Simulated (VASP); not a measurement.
All values below come from optB86b-vdW, VASP's PBE PAW potentials (set 64) (plane waves; VASP).

VASP input:

### KPOINTS
```
k-points along high-symmetry lines
10
Line-mode
Reciprocal
  0.000000   0.000000   0.000000 ! GAMMA
 -0.000000   0.500000   0.000000 ! M

 -0.000000   0.500000   0.000000 ! M
 -0.333333   0.666667   0.000000 ! K

 -0.333333   0.666667   0.000000 ! K
  0.000000   0.000000   0.000000 ! GAMMA

  0.000000   0.000000   0.000000 ! GAMMA
  0.000000   0.000000   0.500000 ! A

  0.000000   0.000000   0.500000 ! A
 -0.000000   0.500000   0.500000 ! L

 -0.000000   0.500000   0.500000 ! L
 -0.333333   0.666667   0.500000 ! H

 -0.333333   0.666667   0.500000 ! H
  0.000000   0.000000   0.500000 ! A

 -0.000000   0.500000   0.500000 ! L
 -0.000000   0.500000   0.000000 ! M

 -0.333333   0.666667   0.500000 ! H
 -0.333333   0.666667   0.000000 ! K
```

INCAR:
```
# general
SYSTEM  =Zn
PREC    =Accurate
ENCUT   =520
LREAL   =.FALSE.
LASPH   =.TRUE.
ICHARG  =11

# electronic loop
EDIFF   =1E-7
NELM    =100
ALGO    =Normal
LMAXMIX =4

# smearing
ISMEAR  =0
SIGMA   =0.05

# functional
GGA     =MK
LUSE_VDW=.TRUE.
AGGAC   =0.0
PARAM1  =0.1234
PARAM2  =1.0

# output
LWAVE   =.FALSE.
LCHARG  =.FALSE.
LORBIT  =11
```

### POSCAR
```
Zn
1.0
  1.3255574579  -2.2959332869   0.0000000000
  1.3255574579   2.2959332869   0.0000000000
  0.0000000000   0.0000000000   4.8217347762
Zn
2
Cart
  1.3255574579   0.7653126263   1.2054336940
  1.3255574579  -0.7653126263   3.6163010821
```

POTCAR, in this order: Zn (PBE.64 set). Program: vasp_std. Read from the step before: CHGCAR.

Output

### OSZICAR
```
       N       E                     dE             d eps       ncg     rms          rms(c)
DAV:   1     0.102274689925E+03    0.10227E+03   -0.13046E+04  2960   0.242E+03
DAV:   2     0.762845510187E+01   -0.94646E+02   -0.93109E+02  2952   0.303E+02
DAV:   3     0.491700564603E+01   -0.27114E+01   -0.27060E+01  3576   0.616E+01
DAV:   4     0.490941056976E+01   -0.75951E-02   -0.75947E-02  3512   0.333E+00
DAV:   5     0.490939951665E+01   -0.11053E-04   -0.11053E-04  3352   0.104E-01
DAV:   6     0.490939948129E+01   -0.35360E-07   -0.35198E-07  3536   0.549E-03
   1 F= 0.49093995E+01 E0= 0.49114033E+01  d E =-.400772E-02
```

### OUTCAR
```
 val. band max:        3.3111401304   @ k =  -0.3333   0.6667   0.0556

 cond. band min:       3.3379752980   @ k =   0.0000   0.5000   0.5000



 k-point     1 :       0.0000    0.0000    0.0000
  band No.  band energies     occupation
      1      -7.4258      2.00000
      2      -5.5162      2.00000
      3      -4.7843      2.00000
      4      -4.5624      2.00000
      5      -4.5624      2.00000
      6      -4.5037      2.00000
      7      -4.5037      2.00000
      8      -4.1932      2.00000
      9      -4.1932      2.00000
     10      -3.9481      2.00000
     11      -3.9481      2.00000
     12      -0.4184      2.00000
     13       0.4291      2.00000
     14      17.8583      0.00000
     15      20.6331      0.00000
     16      20.6362      0.00000

 k-point     2 :       0.0000    0.0556    0.0000
  band No.  band energies     occupation
      1      -7.3333      2.00000
      2      -5.4764      2.00000
      3      -4.7758      2.00000
      4      -4.5706      2.00000
      5      -4.5402      2.00000
      6      -4.5137      2.00000
      7      -4.4827      2.00000
      8      -4.2125      2.00000
      9      -4.2024      2.00000
     10      -4.0032      2.00000
     11      -3.9465      2.00000
     12      -0.2676      2.00000
     13       0.4774      2.00000
     14      17.9556      0.00000
     15      18.9287      0.00000
     16      19.7398      0.00000

 k-point     3 :       0.0000    0.1111    0.0000
  band No.  band energies     occupation
      1      -7.0594      2.00000
      2      -5.3676      2.00000
      3      -4.7583      2.00000
      4      -4.5878      2.00000
      5      -4.5334      2.00000
      6      -4.4756      2.00000
      7      -4.4219      2.00000
      8      -4.2829      2.00000
      9      -4.2280      2.00000
     10      -4.1262      2.00000
     11      -3.9429      2.00000
     12       0.1563      2.00000
     13       0.6284      2.00000
     14      16.2909      0.00000
...
```

The density is held fixed in this step, so its total energy and stress have no physical meaning.

Zn is a metal with no gap: the "val. band max" and "cond. band min" are only the sampled levels just below and above the Fermi level on this path.

The crystal is Zn in the hcp structure. It was relaxed first.
